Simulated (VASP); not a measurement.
Method: PBE GGA, VASP's PBE PAW potentials (set 64) (plane waves; VASP).

VASP input:

KPOINTS:
```
K-points
0
G
  5 5 3
0 0 0
```

### INCAR
```
PREC = Accurate
ISIF = 2   ! forces and stress, cell fixed
ISMEAR = -1   ! Fermi-Dirac
ENCUT = 300
EDIFF = 1E-8   ! SCF stop (eV)
SYSTEM = ZnS
LEPSILON = .TRUE.
LASPH = .TRUE.
LMAXMIX = 4
LWAVE = .FALSE.
GGA = PE
NELM = 100   ! most electronic steps
LREAL = .FALSE.   ! projection in real space or not
ALGO = Normal   ! blocked Davidson
LCHARG = .FALSE.
NSW = 1
SIGMA = 0.05   ! width (eV)
IBRION = 8   ! DFPT with symmetry
```

POSCAR:
```
ZnS
3.7620330
  1.0000000000   0.0000000000   0.0000000000
 -0.5000001329   0.8660253645   0.0000000000
  0.0000000000   0.0000000000   1.6390720124
Zn S
2 2
Cart
 -0.0000005886   0.5773505317   0.0002294701
  0.5000004557   0.2886748328   0.8197654763
 -0.0000005886   0.5773505317   0.6144225346
  0.5000004557   0.2886748328   1.4339585408
```

POTCAR, in this order: Zn S (PBE.64 set). Program: vasp_std.

The run wrote:

**OUTCAR**
```


 HEAD OF MICROSCOPIC STATIC DIELECTRIC TENSOR (INDEPENDENT PARTICLE, excluding Hartree and local field effects)
 ------------------------------------------------------
           6.761820    -0.000001     0.000000
          -0.000001     6.761819     0.000000
           0.000000    -0.000000     6.583906
 ------------------------------------------------------

 MACROSCOPIC STATIC DIELECTRIC TENSOR (including local field effects in DFT)
 ------------------------------------------------------
           6.365825    -0.000001     0.000000
          -0.000001     6.365824    -0.000000
           0.000000     0.000000     6.198692
 ------------------------------------------------------

 PIEZOELECTRIC TENSOR (including local field effects)  for field in x, y, z        (e  Angst)
          XX          YY          ZZ          XY          YZ          ZX
  --------------------------------------------------------------------------------
  x    -0.00000     0.00000     0.00000     0.00000    -0.00000     1.80426
  y     0.00000     0.00000     0.00000     0.00000     1.80426    -0.00000
  z     1.67090     1.67090    -3.52967    -0.00000    -0.00000     0.00000

 PIEZOELECTRIC TENSOR (including local field effects)  for field in x, y, z        (C/m^2)
          XX          YY          ZZ          XY          YZ          ZX
  --------------------------------------------------------------------------------
  x    -0.00000     0.00000     0.00000     0.00000    -0.00000     0.38248
  y     0.00000     0.00000     0.00000     0.00000     0.38248    -0.00000
  z     0.35421     0.35421    -0.74825    -0.00000    -0.00000     0.00000

 BORN EFFECTIVE CHARGES (including local field effects) (in |e|, cummulative output)
 ---------------------------------------------------------------------------------
 ion    1
    1     1.98943    -0.00000     0.00000
    2    -0.00000     1.98943     0.00000
    3     0.00000    -0.00000     2.02530
 ion    2
    1     1.98943    -0.00000    -0.00000
    2    -0.00000     1.98943    -0.00000
    3    -0.00000    -0.00000     2.02530
 ion    3
    1    -1.98943     0.00000     0.00000
    2     0.00000    -1.98943     0.00000
    3     0.00000    -0.00000    -2.02530
 ion    4
    1    -1.98943     0.00000    -0.00000
    2     0.00000    -1.98943    -0.00000
    3     0.00000     0.00000    -2.02530

   1 f  =   10.558479 THz    66.340882 2PiTHz  352.192961 cm-1    43.666342 meV

   2 f  =    9.072774 THz    57.005920 2PiTHz  302.635165 cm-1    37.521961 meV

   3 f  =    9.072773 THz    57.005911 2PiTHz  302.635116 cm-1    37.521955 meV

   4 f  =    8.840429 THz    55.546052 2PiTHz  294.884961 cm-1    36.561059 meV

   5 f  =    8.840427 THz    55.546043 2PiTHz  294.884914 cm-1    36.561053 meV

   6 f  =    8.678645 THz    54.529536 2PiTHz  289.488442 cm-1    35.891976 meV

   7 f  =    5.997082 THz    37.680777 2PiTHz  200.041119 cm-1    24.801927 meV

   8 f  =    1.865331 THz    11.720218 2PiTHz   62.220730 cm-1     7.714384 meV

   9 f  =    1.865330 THz    11.720216 2PiTHz   62.220720 cm-1     7.714383 meV

  10 f/i=    0.003218 THz     0.020218 2PiTHz    0.107336 cm-1     0.013308 meV

  11 f/i=    0.003218 THz     0.020218 2PiTHz    0.107336 cm-1     0.013308 meV

  12 f/i=    0.030106 THz     0.189162 2PiTHz    1.004228 cm-1     0.124508 meV

 MACROSCOPIC STATIC DIELECTRIC TENSOR IONIC CONTRIBUTION
 ------------------------------------------------------
           2.755378    -0.000000    -0.000000
          -0.000000     2.755378     0.000000
          -0.000000     0.000000     2.954780
 ------------------------------------------------------

 ELASTIC MODULI CONTR FROM IONIC RELAXATION (kBar)
 Direction    XX          YY          ZZ          XY          YZ          ZX
 --------------------------------------------------------------------------------
 XX        -426.3132    170.7438    233.1656      0.0001      0.0000      0.0000
 YY         170.7438   -426.3131    233.1656      0.0001     -0.0000     -0.0000
 ZZ         233.1656    233.1656   -425.4516     -0.0000      0.0000     -0.0000
 XY           0.0001      0.0001     -0.0000   -298.5285     -0.0000     -0.0000
 YZ           0.0000     -0.0000      0.0000     -0.0000   -116.6189      0.0000
 ZX          -0.0000      0.0000     -0.0000      0.0000      0.0000   -129.7748
 --------------------------------------------------------------------------------

 PIEZOELECTRIC TENSOR IONIC CONTR  for field in x, y, z        (C/m^2)
          XX          YY          ZZ          XY          YZ          ZX
  --------------------------------------------------------------------------------
  x    -0.00000     0.00000    -0.00000    -0.00000     0.00000    -0.56268
  y     0.00000     0.00000     0.00000    -0.00000    -0.53339     0.00000
  z    -0.57820    -0.57819     1.05502     0.00000    -0.00000     0.00000
```
(Selected blocks of OUTCAR.)

At this cut-off the stress carries a Pulay error, which pulls relaxed volumes low. The dielectric response may not be converged in the k-mesh; for small gaps it tends to come out too large.

The structure comes from a computed database's ZnS entry; how it stands against other phases isn't given here. It is the wurtzite form (P6_3mc). The cell was not relaxed at this level and is compressed: the run gives a pressure of about 5.3 GPa, so the phonon frequencies and response tensors are not those of the equilibrium crystal. In the ionic parts of the elastic and piezoelectric tensors, hexagonal symmetry makes the YZ and ZX shear terms equal in size; the differences printed between them are numerical error. The run is one of a series of settings (EDIFF = 1E-8, IBRION = 8, LEPSILON = .TRUE., NSW = 1 against the base run), some of them coarse on purpose.
